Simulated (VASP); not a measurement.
Level of theory: PBEsol GGA, VASP's PBE PAW potentials (set 64) (plane waves; VASP).

A VASP calculation is set up with these files.

File KPOINTS:
```
Automatic mesh
0
Gamma
6 6 6
0 0 0
```

### INCAR
```
SYSTEM = SrCl2
PREC = Accurate
ENCUT = 500
EDIFF = 1E-6
NELM = 100
ALGO = Normal
LREAL = .FALSE.
LASPH = .TRUE.
ISMEAR = 0
SIGMA = 0.05
GGA = PS
LMAXMIX = 4
LWAVE = .FALSE.
LCHARG = .FALSE.
IBRION = 2
ISIF = 3
NSW = 40
EDIFFG = -0.02
PSTRESS = 300
```

File POSCAR:
```
SrCl2
1
   -0.0000000000     3.0732195696     3.0732195696
    3.0732195696     0.0000000000     3.0732195696
    3.0732195696     3.0732195696    -0.0000000000
Sr Cl
1 2
Direct
  1.0000000000   1.0000000000   1.0000000000
  0.2500000000   0.2500000000   0.2500000000
  0.7500000000   0.7500000000   0.7500000000
```

POTCAR, in this order: Sr_sv Cl (PBE.64 set). Program: vasp_std.

### Question
Estimate the energy per atom (σ→0) and band gap (on the k-mesh).

### Answer

energy per atom (σ→0): -3.887 eV/atom
band gap (on the k-mesh): 4.78 eV

File OSZICAR:
```
...
DAV:   7    -0.116649759134E+02    0.32899E-01   -0.33910E-01   576   0.387E+00    0.116E+00
DAV:   8    -0.116600617589E+02    0.49142E-02   -0.48918E-02   632   0.138E+00    0.340E-01
DAV:   9    -0.116610498435E+02   -0.98808E-03   -0.17495E-03   632   0.341E-01    0.168E-01
DAV:  10    -0.116614604021E+02   -0.41056E-03   -0.34920E-04   624   0.118E-01    0.501E-02
DAV:  11    -0.116615202020E+02   -0.59800E-04   -0.53960E-05   656   0.476E-02    0.196E-02
DAV:  12    -0.116615277306E+02   -0.75286E-05   -0.91209E-06   608   0.198E-02    0.427E-03
DAV:  13    -0.116615279658E+02   -0.23515E-06   -0.51967E-07   584   0.624E-03
   1 F= -.79173085E+00 E0= -.79173085E+00  d E =-.791731E+00
```

The compound is SrCl2, held in its ambient-pressure fluorite structure; at such a pressure the real material takes denser structures. It was relaxed first under an external pressure of 30 GPa. The F in the last line of OSZICAR is the enthalpy, which includes the PV term.
